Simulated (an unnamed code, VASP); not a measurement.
# Ti2NCl2 (Ti2NCl2 MXene bilayer, AA): VASP beside the unnamed code

One calculation is typed for both programs; each brings its own data sets. How far apart do they land? Of the first pair: The structure shown is the start of the unnamed-code relaxation below; VASP solves that cell, so the two are compared at the walk's first step.

Main program and level: unnamed code; plane waves, with VASP 6.6.1 beside it; PBE with D3(BJ).

## (1) The structure

The cell holds 10 atoms: 4 Cl, 4 Ti and 2 N. Cell: a = 3.029 Å, b = 3.029 Å, c = 60.601 Å, α = 90.0°, β = 90.0°, γ = 120.0°. Vacuum lies along c.

As a file:

```
Cl Ti N
1.0
     3.02874    0.00000    0.00000
    -1.51437    2.62297    0.00000
     0.00000    0.00000   60.60133
Cl Ti N
4 4 2
Direct
  0.33333 0.66667 0.37788
  0.66667 0.33333 0.47442
  0.33333 0.66667 0.52558
  0.66667 0.33333 0.62212
  0.66667 0.33333 0.40643
  0.33333 0.66667 0.44587
  0.66667 0.33333 0.55413
  0.33333 0.66667 0.59357
  0.00000 0.00000 0.42615
  0.00000 0.00000 0.57385
```

## (2) the unnamed code: relaxation, PBE with D3(BJ)

The unnamed code runs on its default PAW (the set named soft_2) files.

The two programs are compared at the cell with which this relaxation starts, whose forces are those of its first step.

File input.yaml:

```yaml
crystal:
  lattice:
    - [3.02874, 0.0, 0.0]
    - [-1.51437, 2.6229657815, 0.0]
    - [0.0, 0.0, 60.6013324684]
  atoms:
    - { symbol: Cl, position: [0.3333333333, 0.6666666667, 0.37787948] }
    - { symbol: Ti, position: [0.6666666667, 0.3333333333, 0.406431212], spin: 1.0 }
    - { symbol: "N", position: [0.0, 0.0, 0.4261512423] }
    - { symbol: Ti, position: [0.3333333333, 0.6666666667, 0.4458712726], spin: 1.0 }
    - { symbol: Cl, position: [0.6666666667, 0.3333333333, 0.4744230046] }
    - { symbol: Cl, position: [0.3333333333, 0.6666666667, 0.5255769954] }
    - { symbol: Ti, position: [0.6666666667, 0.3333333333, 0.5541287274], spin: -1.0 }
    - { symbol: "N", position: [0.0, 0.0, 0.5738487577] }
    - { symbol: Ti, position: [0.3333333333, 0.6666666667, 0.593568788], spin: -1.0 }
    - { symbol: Cl, position: [0.6666666667, 0.3333333333, 0.62212052] }
  periodic: [true, true, false]
magnetization:
  spin_polarized: true
kpoints:
  mp_grid: { grid: [12, 12, 1] }
hamiltonian:
  xc: pbe
  dispersion: d3bj
scf:
  occupations: { method: fermi_dirac, width: 0.05 }
  convergence: { dr2_threshold: 1.0e-09 }
relax:
  f_tol: 0.004
  max_steps: 90
  cell: {}
output:
  write_potential: true
  write_density: true
  volumetric_format: npy
```

Command:

```bash
> dft run input.yaml --threads 4 --pin off --max-ram 12288MiB --backend cpu --events-out ev --progress --plain --runs-dir out
```

Numbers of over 12 decimals in the logs are rounded to 6 here.

Output:

```text
Warning: relax.cell: scf.convergence.dr2_threshold = 1e-9 eV is looser than the 1.6257358084e-10 eV advised for a relaxation that steers and ends on the stress (1e-10 eV for each atom of the cell: 10, times the square of relax.cell.stress_2d_tol = 0.05 N/m over 24.8 Å (the atoms' height at the walk's start and 5 Å past either face), 2.016e-2 GPa, over a crystal's default 0.05). What an SCF threshold leaves in a stress goes as its square root, and in the free energy as the threshold itself, and one threshold admits the most on a small cell: [figures from the program's tests cut] Set scf.convergence.dr2_threshold to 1.6257358084e-10 eV or tighter. [rest of the remark cut]
Engine: dft, x86_64-unknown-linux-gnu
Pseudopotentials: kind: paw
Pseudopotential: Cl, paw, valence charge 7, recommended cutoff 420 eV (normal), Cl.paw
Pseudopotential: Ti, paw, valence charge 12, recommended cutoff 420 eV (normal), Ti.paw
Pseudopotential: N, paw, valence charge 5, recommended cutoff 420 eV (normal), N.paw
Functional definition: PBE
  parameter kappa = 0.804
  parameter beta = 0.066725
  exchange = pbe_x(kappa = kappa, mu = beta*pi^2/3)
  correlation = pbe_c(beta = beta)
Crystal: 10 atoms, lattice volume = 481.434 Å³
Basis set: ecut = 420 eV, 9287 PW (Γ), exchange–correlation on 48×48×864 points (8 copies of the dense FFT grid, shifted against one another)
Bands: 55, of which v1, the nominal top of the filled ones, is band 43 counted from 1 (42 counted from 0)
Symmetry: 6 space group operations
Space group: P3m1 (ITA 156), of the structure as read, at distance tolerance 7.8e-5 Å
Magnetic group: BNS 164.87 (UNI 1317), of the structure as read, at distance tolerance 7.8e-5 Å
k-points: 19 of 144 (time reversal used)
Non-local potential: Cl, projectors of the file, l = 0: 2, l = 1: 2, l = 2: 2
Non-local potential: Ti, projectors of the file, l = 0: 3, l = 1: 2, l = 2: 3, l = 3: 1
Non-local potential: N, projectors of the file, l = 0: 2, l = 1: 2, l = 2: 1
PAW form: soft (Blöchl's): semilocal exchange-correlation on the pseudo side does not see the compensation charge
PAW one-centre angular grid: Cl, 110 points (default); XC on 64 Gauss nodes
PAW one-centre angular grid: Ti, 590 points (default); XC on 64 Gauss nodes
PAW one-centre angular grid: N, 110 points (default); XC on 64 Gauss nodes
Initial density: superposition of atomic densities (neutral atoms: chi_scale 0, normalization atom)
Starting moments: Σ|m| = 4 μB on 4 of 10 sites
Starting magnetic order: antiferromagnet; an inversion exchanges its spin sublattices: spin-degenerate at every k-point
Initial wavefunctions: pseudopotential atomic-orbital guess
Functional: x = pbe(κ = 0.804, μ = 0.219515), c = pbe(β = 0.066725)
SCF iter   1: F=—  HF=-15110.553502 eV  |F-HF|=—  |Δ(HF+E_count)|=         —  Δρ=3.16e-2 (↑3.16e-2 ↓3.16e-2)  dr2=3.49e1  dr2_m=5.71e-1  M=-0.000 μB ∫|m|=2.151 μB  β_m=0.30  ethr=3.10e-3  ⟨swp⟩=10.8  Hψ=12759  notcnv=0
Mixer restart at iter 1: flushing history
preconditioner: auto → LDOS  [metal: Δε(μ)=0.024 eV  Ē_g=9.920 eV  σ=0.050 eV  W_gap=0.12  n_scr=38 (ndim 8)  ℏωp=12.4 eV  f_vac=0.698  D(μ)=3.97/eV (n_scr^D=22)]
spin=Collinear: LDOS preconditioning applied to the charge; magnetization (m = ρ↑ − ρ↓) channel mixes plain (no charge-response kernel on spin).
SCF iter   2: F=—  HF=-15106.186300 eV  |F-HF|=—  |Δ(HF+E_count)|=    4.37e0  Δρ=2.18e-2 (↑2.18e-2 ↓2.18e-2)  dr2=1.45e1  dr2_m=3.63e-1  M=-0.000 μB ∫|m|=1.882 μB  β_m=0.55  ethr=3.10e-3  ⟨swp⟩=3.5  Hψ=4473  notcnv=0  defer=84
SCF iter   3: F=—  HF=-15103.222552 eV  |F-HF|=—  |Δ(HF+E_count)|=    2.96e0  Δρ=5.67e-3 (↑5.64e-3 ↓5.67e-3)  dr2=1.28e-1  dr2_m=9.91e-2  M=-0.000 μB ∫|m|=1.063 μB  β_m=0.55  ethr=3.10e-3  ⟨swp⟩=4.4  Hψ=5055  notcnv=0  defer=62
SCF iter   4: F=—  HF=-15103.471161 eV  |F-HF|=—  |Δ(HF+E_count)|=         —  Δρ=5.46e-3 (↑5.46e-3 ↓5.46e-3)  dr2=1.40e-2  dr2_m=1.26e-1  M=0.000 μB ∫|m|=0.377 μB  β_m=0.55  ethr=1.48e-4  ⟨swp⟩=5.3  Hψ=5925  notcnv=0  defer=32
SCF iter   5: F=—  HF=-15103.466616 eV  |F-HF|=—  |Δ(HF+E_count)|=   4.55e-3  Δρ=2.81e-3 (↑2.81e-3 ↓2.80e-3)  dr2=5.71e-3  dr2_m=3.32e-2  M=0.000 μB ∫|m|=0.229 μB  β_m=0.78  ethr=1.63e-5  ⟨swp⟩=3.1  Hψ=4681  notcnv=0  defer=32
[...]
basis re-selected at this cell: Δ(F+E_penalty+E_count) = -2.946e-4 eV, ΔP = -0.000 N/m vs the last step (what re-selecting the basis moved, of the pressure what is left beyond the Pulay correction that the steps carried, after the strain that the cell walked since its last selection, with what the two solves' SCF thresholds leave and, on support functions, any second-order correction that the steps lacked; it is no m [...]
WARN: The output density's exchange-correlation potential varies sharply where the density is thin. Do not read a vacuum level from v_tot or v_xc, or from such a field of the output density. On a cell that repeats whose density bears no net charge and no dipole along the vacuum's axis use v_es (v_loc + v_h of the components); under efield.dipole_correction with no amplitude use v_es + v_field, which holds any externa [...]
SCF converged after 4 iterations
Magnetization: 0.0000 μB (43.0000 up, 43.0000 down)
Absolute magnetization: 0.0000 μB (∫|ρ↑−ρ↓|, with the PAW one-centre terms)
Spin contamination: 0.0000 ħ² per cell (⟨S²⟩ above its minimum at these occupations)
Per-site moments (μB) at R_I (Å): [(-1.781156887503283e-8, 1.029791), (-5.022666465959769e-7, 0.869485), (2.252888025920032e-7, 0.869485), (-4.649270940583012e-7, 0.869846), (-1.9170446597597986e-8, 1.027799), (1.5146402840635074e-8, 1.027799), (4.946866002506878e-7, 0.869846), (-2.3318997028900495e-7, 0.869485), (5.137410535599305e-7, 0.869485), (1.2900285651111058e-8, 1.029791)]
Free energy (F): -15104.557109 eV
Harris-Foulkes:  -15104.557109 eV  (|F-HF|=7.30e-7)
Internal energy: -15104.523519 eV  (E = F + TS)
E sigma→0 (E₀):  -15104.540314 eV
Entropy (-TS):   -0.033590 eV (-3.359 meV/atom)
Fermi energy:    -4.262777 eV
--- Per-component energies (eV) ---
  E_band       = -2039.906237
  E_kinetic    = 2011.622314
  E_local      = -753161.806057  (includes V_loc(G=0)·N_el)
  E_nonlocal   = 235.393230
  E_hartree    = 375361.699480
  E_xc         = -946.690995
  E_vxc        = -1140.077612  (∫ρ·V_xc dr)
  E_paw        = -7081.791902  (= ΣΔE_a)
  E_vpaw       = -708.442872  (= ΣTr[D̂ρ^β])
  E_aug_tail   = 0.000950  (compensation charges beyond the density's cutoff)
  E_ewald      = 368480.498496
  E_disp       = -3.449036  (pairwise vdW)
  E_smearing   = -0.033590  (= −TS)
  E_closure    = 0.000000  (closes the sum)
  Σ components = -15104.557109   (vs F -15104.557109, Δ=0.00e0)
--- Forces (eV/Å), atoms counted from 1 ---
  atom   1  Cl     0.00000000    -0.00000000     0.00000114
  atom   2  Ti     0.00000000     0.00000000     0.00004622
  atom   3  N     -0.00000000    -0.00000000     0.00010920
  atom   4  Ti    -0.00000000    -0.00000000    -0.00011201
  atom   5  Cl    -0.00000000     0.00000000    -0.00002675
  atom   6  Cl    -0.00000000    -0.00000000     0.00002638
  atom   7  Ti     0.00000000     0.00000000     0.00012447
  atom   8  N      0.00000000     0.00000000    -0.00010890
  atom   9  Ti     0.00000000    -0.00000000    -0.00005928
  atom  10  Cl     0.00000000     0.00000000    -0.00000010
  max |Σ_I F_I| component: 3.69e-7 eV/Å
--- 2D stress c σ (N/m, compression-positive) ---
       -0.000948      -0.000000       0.000000
       -0.000000      -0.000948      -0.000000
        0.000000      -0.000000      -0.000000
  P = ½ c Tr σ = -0.0009 N/m
--- Band table (eV; the first three rows and the last of 38) ---
  k-point 0 ↑: bands = [... 39 lower, -7.2000, -5.0200, -5.0200, -5.0189, -5.0189, -3.8713, -3.8520, -3.0652, ... 8 higher]
  k-point 1 ↑: bands = [... 39 lower, -7.3405, -5.1027, -5.0989, -4.8833, -4.8800, -3.8721, -3.8464, -3.2136, ... 8 higher]
  k-point 2 ↑: bands = [... 39 lower, -7.6390, -5.4175, -5.3940, -4.5572, -4.5511, -3.8749, -3.8320, -3.3152, ... 8 higher]
  k-point 18 ↓: bands = [... 39 lower, -8.8141, -4.3330, -4.3330, -4.3232, -4.3189, -4.3189, -4.2413, -2.4883, ... 8 higher]
  the weakly bound empty levels are not read free of the cell's end (no_gap_told)
--- Relaxed structure (9 steps of the walk, 9 accepted, 2 SCFs on fresh bases) ---
  F+E_penalty+E_count = -15104.55710940 eV   max|allowed force component| = 1.244e-4 eV/Å   (the final SCF, on the basis selected at the relaxed cell)
  cell:  # Å, volume = 537.1622 Å³
    - [3.199236, 6.309629538470211e-18, 0]
    - [-1.599618, 2.770620, 0]
    - [0, 0, 60.6013324684]
  atoms:
    - { symbol: Cl, position: [0.333333, 0.666667, 0.386018] }
    - { symbol: Ti, position: [0.666667, 0.333333, 0.413731] }
    - { symbol: N, position: [3.2118741409526753e-18, 0, 0.430489] }
    - { symbol: Ti, position: [0.333333, 0.666667, 0.447276] }
    - { symbol: Cl, position: [0.666667, 0.333333, 0.474871] }
    - { symbol: Cl, position: [0.333333, 0.666667, 0.525129] }
    - { symbol: Ti, position: [0.666667, 0.333333, 0.552724] }
    - { symbol: N, position: [-3.211874153464898e-18, 0, 0.569511] }
    - { symbol: Ti, position: [0.333333, 0.666667, 0.586269] }
    - { symbol: Cl, position: [0.666667, 0.333333, 0.613982] }
```

It took 4.6 min on 4 threads of Intel Xeon Platinum 8375C at 2.90GHz (Ice Lake), shared host; peak memory 1.8 GiB.

(Continued in part 2 of 2.)

[Lines on the potential files, build, host, timing and source positions are cut from VASP's logs without a mark.]

[Logs are printed without paths, hosts, clocks, repeated set-up lines and the standing remarks that a program may print on its own settings, such as how far it seeks lower states.]

[Hosts, paths, dates, database ids (printed as entryN), source tags and the programs' standing remarks are cut or masked in the printed files.]

[VASP runs that did not converge can be left out without a line of their own.]
